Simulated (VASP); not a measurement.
VASP ran on this input.

POSCAR:
```
AlN
1
    0.0000000000     2.2338000000     2.2338000000
    2.2338000000     0.0000000000     2.2338000000
    2.2338000000     2.2338000000     0.0000000000
Al N
1 1
Direct
  0.0000000000   0.0000000000   0.0000000000
  0.2500000000   0.2500000000   0.2500000000
```

### INCAR
```
SYSTEM = AlN
PREC = Accurate
ENCUT = 520
EDIFF = 1E-6
NELM = 100
ALGO = Normal
LREAL = .FALSE.
LASPH = .TRUE.
ISMEAR = 0
SIGMA = 0.05
GGA = PE
LWAVE = .FALSE.
LCHARG = .FALSE.
ISIF = 2
IBRION = 0
NSW = 3
TEBEG = 300
```

KPOINTS:
```
Automatic mesh
0
Gamma
8 8 8
0 0 0
```

POTCAR, in this order: Al N (PBE.64 set). Program: vasp_std.

The run stops with an error before the first electronic step. What is wrong in the input, and how is it fixed?

The cause: molecular dynamics (IBRION = 0) was asked for without POTIM. VASP stops with an error: Fatal error! IBRION=0, but no entry for POTIM on file INCAR. MUST be specified! ----> I REFUSE TO CONTINUE WITH THIS SICK JOB ... BYE!!! <---- To mend it, set POTIM to the time step in fs (1 to 2 fs suits most solids). The plain static run on this cell (PBE GGA, plane waves, VASP's PBE PAW potentials (set 64)) converges, and its OSZICAR ends with
```
   1 F= -.14822460E+02 E0= -.14822460E+02  d E =-.577249E-16
```

The compound is AlN in the zinc blende structure, a metastable form; wurtzite is the usual one. The cell was not relaxed at this level.
